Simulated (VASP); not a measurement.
Input of a VASP 6.6.1 run:

File INCAR:

```
PREC     = Normal         # precision mode
ENCUT    = 520            # plane-wave cutoff, eV
EDIFF    = 1E-4           # SCF threshold, eV
ISMEAR   = 0              # smearing method
SIGMA    = 0.15           # smearing width, eV
LREAL    = False          # projectors in reciprocal space
LASPH    = True           # aspherical terms in the spheres
NELM     = 60             # most SCF steps
ALGO     = Fast           # electronic algorithm
ISIF     = 3              # what is computed and relaxed
LWAVE    = False          # write WAVECAR
LCHARG   = False          # write CHGCAR
GGA      = PE             # functional
IBRION   = 2              # ionic algorithm
NSW      = 24             # ionic steps
EDIFFG   = -0.08          # ionic threshold
```

File KPOINTS:

```
Automatic mesh
0
Gamma
  4 4 2
```

File POSCAR:

```
Cd2CuO3
1.0
    4.2347968700      0.0000000000      0.0000000000
   -2.1173984300      3.6674416700      0.0000000000
    0.0000000000      0.0000000000      6.7544462100
Cd Cu O
2 1 3
Direct
    0.0000000000      0.0000000000      0.2057328500
    0.0000000000      0.0000000000      0.7942671500
    0.0000000000      0.0000000000      0.5000000000
    0.5000000000      0.0000000000      0.0000000000
    0.0000000000      0.5000000000      0.0000000000
    0.5000000000      0.5000000000      0.0000000000
```

Potentials or basis: VASP PAW PBE potentials, release 64 (Cd, Cu, O).

Launch:

```sh
$ cat potpaw_PBE.64/Cd/POTCAR potpaw_PBE.64/Cu/POTCAR potpaw_PBE.64/O/POTCAR > POTCAR
$ mpirun -np 1 vasp_std > vasp.out
```

Task: What does it give for the band gap on the k mesh?

Result: None (metal or under the smearing width).

Task: Predict the relaxed cell.

Result: a = 4.137 Å, b = 4.137 Å, c = 7.881 Å, α = 90.00°, β = 90.00°, γ = 120.00°.

The path:
```tsv
step	energy change (eV)	largest force (eV/Å)	pressure (GPa)	volume (Å³)
1	0.0000	8.9122	19.27	104.90
2	27.1790	4.2316	0.04	136.48
3	4.0235	2.3657	-0.62	129.64
4	-2.7559	2.3414	-1.02	126.83
5	-3.1464	0.8325	2.53	115.91
6	-3.1992	1.4839	1.14	119.21
7	-3.2098	1.3397	1.04	118.38
8	-3.2114	1.2712	1.37	118.06
9	-3.3302	0.2810	-1.63	120.94
10	-3.3308	0.2047	-1.75	121.11
11	-3.3611	0.1749	-0.28	118.14
12	-3.3652	0.1655	-0.23	117.26
13	-3.3668	0.1447	0.49	115.52
14	-3.3672	0.1725	0.82	115.83
15	-3.3670	0.1702	0.61	116.55
16	-3.3663	0.1868	0.32	116.90
17	-3.3665	0.1416	-0.26	116.82
18	-3.3669	0.1314	0.42	116.64
19	-3.3693	0.0167	-0.88	116.83
20	-3.3693	0.0734	-0.29	116.82
```

Caveat: the k mesh is coarse (spacing up to 0.47 Å⁻¹), so the values aren't converged; an odd number of electrons without spin polarisation forces a metal; a magnetic or distorted state may lie lower; the run has no spin polarisation; semilocal functionals often make such compounds metallic where correlation or magnetic order opens a gap, which also shifts bond lengths; the relaxation stopped at a loose force limit of 0.08 eV/Å, so its end isn't a converged minimum. With open d or f shells a metallic result of PBE can be an artefact of self-interaction; +U or a hybrid may open a gap.

The PBE cell relaxation behind this (6 atoms in its input) needed 3.2 min of wall time on one MPI rank of Intel Xeon Platinum 8259CL (Skylake/Cascade Lake). The host was shared with other jobs, which can slow a run.
